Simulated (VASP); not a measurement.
Computed with PBEsol GGA, VASP's PBE PAW potentials (set 64) (plane waves; VASP).

VASP input:

**INCAR**
```
! general
SYSTEM =YGe
PREC   =Accurate
ENCUT  =300
LREAL  =.FALSE.
LASPH  =.TRUE.

! electronic loop
EDIFF  =1E-6
NELM   =100
ALGO   =Normal
LMAXMIX=4

! smearing
ISMEAR =-1
SIGMA  =0.136

! functional
GGA    =PS

! ions
ISIF   =2

! output
LWAVE  =.FALSE.
LCHARG =.FALSE.
```

File POSCAR:
```
YGe
1
    2.0984540000    -5.2549560000     0.0000000000
    2.0984540000     5.2549560000     0.0000000000
    0.0000000000     0.0000000000     3.8755080000
Y Ge
2 2
Direct
  0.1432840000   0.8714510000   0.2486220000
  0.8660000000   0.1446020000   0.7433660000
  0.4177620000   0.5850120000   0.2709150000
  0.5729550000   0.3989360000   0.7370970000
```

File KPOINTS:
```
Automatic mesh
0
Gamma
4 4 4
0 0 0
```

POTCAR, in this order: Y_sv Ge_d (PBE.64 set). Program: vasp_std.

Task: What will the output report for the number of irreducible k-points (NKPTS), largest plane-wave count, number of space-group operations, FFT grid (NGX, NGY, NGZ)?

Result: 
| Quantity | Result |
|---|---|
| number of irreducible k-points (NKPTS) | 36 |
| largest plane-wave count | 1022 |
| number of space-group operations | 1 |
| FFT grid (NGX, NGY, NGZ) | 32 × 32 × 24 |

The structure comes from a computed database's YGe entry; how it stands against other phases isn't given here. The cell was not relaxed at this level: its lattice is scaled by 0.98, and atoms are displaced from their ideal sites.
